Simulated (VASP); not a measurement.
Level of theory: PBEsol GGA, VASP's PBE PAW potentials (set 64) (plane waves; VASP).

A VASP calculation is set up with these files.

**INCAR**
```
SYSTEM = InP
PREC = Accurate
ENCUT = 300
EDIFF = 1E-6
NELM = 100
ALGO = Normal
LREAL = .FALSE.
LASPH = .TRUE.
ISMEAR = 0
SIGMA = 0.01
GGA = PS
LMAXMIX = 4
LWAVE = .FALSE.
LCHARG = .FALSE.
ISIF = 2
```

File POSCAR:
```
InP
1
    0.0000000000     2.9519750000     2.9519750000
    2.9519750000     0.0000000000     2.9519750000
    2.9519750000     2.9519750000     0.0000000000
In P
1 1
Direct
 -0.0002990000   0.0060920000  -0.0019170000
  0.2502990000   0.2439080000   0.2519170000
```

**KPOINTS**
```
Automatic mesh
0
G
  7 7 7
0.5 0.5 0.5
```

POTCAR, in this order: In_d P (PBE.64 set). Program: vasp_std.

The resulting files:

### OSZICAR
```
       N       E                     dE             d eps       ncg     rms          rms(c)
DAV:   1     0.933123887740E+02    0.93312E+02   -0.63742E+03 18045   0.103E+03
DAV:   2    -0.348134018675E+01   -0.96794E+02   -0.94075E+02 19108   0.270E+02
DAV:   3    -0.939763090541E+01   -0.59163E+01   -0.58805E+01 23288   0.747E+01
DAV:   4    -0.953453154658E+01   -0.13690E+00   -0.13684E+00 21889   0.127E+01
DAV:   5    -0.954024689876E+01   -0.57154E-02   -0.57152E-02 25327   0.213E+00    0.533E+00
DAV:   6    -0.918079513218E+01    0.35945E+00   -0.67896E-01 26448   0.153E+01    0.321E+00
DAV:   7    -0.914859683874E+01    0.32198E-01   -0.16087E-01 23931   0.378E+00    0.110E+00
DAV:   8    -0.914578987689E+01    0.28070E-02   -0.14196E-02 22274   0.165E+00    0.335E-01
DAV:   9    -0.914598447021E+01   -0.19459E-03   -0.16255E-03 22945   0.593E-01    0.172E-01
DAV:  10    -0.914600223873E+01   -0.17769E-04   -0.16078E-04 24723   0.109E-01    0.116E-01
DAV:  11    -0.914602096258E+01   -0.18724E-04   -0.16609E-05 20950   0.390E-02    0.385E-02
DAV:  12    -0.914602389759E+01   -0.29350E-05   -0.18562E-05 21903   0.868E-02    0.148E-02
DAV:  13    -0.914602394515E+01   -0.47566E-07   -0.99468E-07 12929   0.966E-03
   1 F= -.91460239E+01 E0= -.91460239E+01  d E =-.214721E-27
```

**OUTCAR**
```
------------------------ aborting loop because EDIFF is reached ----------------------------------------
  FORCE on cell =-STRESS in cart. coord.  units (eV):
  Direction    XX          YY          ZZ          XY          YZ          ZX
  --------------------------------------------------------------------------------------
  Total       -0.3600612     -0.3553523     -0.3660462      0.2450678      0.1723532     -0.0789412
  in kB      -11.2129245    -11.0662806    -11.3993071      7.6318324      5.3673740     -2.4583655
  external PRESSURE =     -11.2261707 kB  Pullay stress =       0.0000000 kB
  volume of cell :       51.45
      direct lattice vectors                 reciprocal lattice vectors
     0.000000000  2.951975000  2.951975000    -0.169378128  0.169378128  0.169378128
     2.951975000  0.000000000  2.951975000     0.169378128 -0.169378128  0.169378128
     2.951975000  2.951975000  0.000000000     0.169378128  0.169378128 -0.169378128
  FREE ENERGIE OF THE ION-ELECTRON SYSTEM (eV)
  ---------------------------------------------------
  free  energy   TOTEN  =        -9.1460239452 eV

  energy  without entropy=       -9.1460239452  energy(sigma->0) =       -9.14602395
```
(Selected blocks of OUTCAR.)

### OUTCAR
```
 val. band max:        4.8676477610   @ k =   0.0714   0.0714   0.0714

 cond. band min:       5.9519018053   @ k =   0.0714   0.0714   0.0714


 Fermi energy:         4.9397968091

 k-point     1 :       0.0714    0.0714    0.0714
  band No.  band energies     occupation
      1      -9.2463      2.00000
      2      -9.2320      2.00000
      3      -9.2202      2.00000
      4      -9.0874      2.00000
      5      -9.0873      2.00000
      6      -6.4883      2.00000
      7       4.0189      2.00000
      8       4.7621      2.00000
      9       4.8676      2.00000
     10       5.9519      0.00000
     11       8.8881      0.00000
     12       8.9508      0.00000
     13       8.9944      0.00000

 k-point     2 :       0.0714    0.0000    0.0000
  band No.  band energies     occupation
      1      -9.2416      2.00000
      2      -9.2362      2.00000
      3      -9.2210      2.00000
      4      -9.0873      2.00000
      5      -9.0873      2.00000
      6      -6.4885      2.00000
      7       4.0614      2.00000
      8       4.7219      2.00000
      9       4.8592      2.00000
     10       5.9576      0.00000
     11       8.8616      0.00000
     12       8.9492      0.00000
     13       9.0196      0.00000

 k-point     3 :       0.0000    0.0000   -0.0714
  band No.  band energies     occupation
      1      -9.2439      2.00000
      2      -9.2343      2.00000
      3      -9.2205      2.00000
      4      -9.0873      2.00000
      5      -9.0873      2.00000
      6      -6.4884      2.00000
      7       4.0420      2.00000
      8       4.7375      2.00000
      9       4.8657      2.00000
     10       5.9552      0.00000
     11       8.8733      0.00000
     12       8.9444      0.00000
     13       9.0140      0.00000

 k-point     4 :       0.0000    0.0714    0.0000
  band No.  band energies     occupation
      1      -9.2385      2.00000
      2      -9.2329      2.00000
      3      -9.2280      2.00000
...
```

At this cut-off the stress carries a Pulay error, which pulls relaxed volumes low. Unless said otherwise, spin-orbit coupling is left out, though it shifts the bands of the heavy elements here.

The structure comes from a computed database's InP entry; how it stands against other phases isn't given here. The cell was not relaxed at this level, atoms are displaced from their ideal sites.
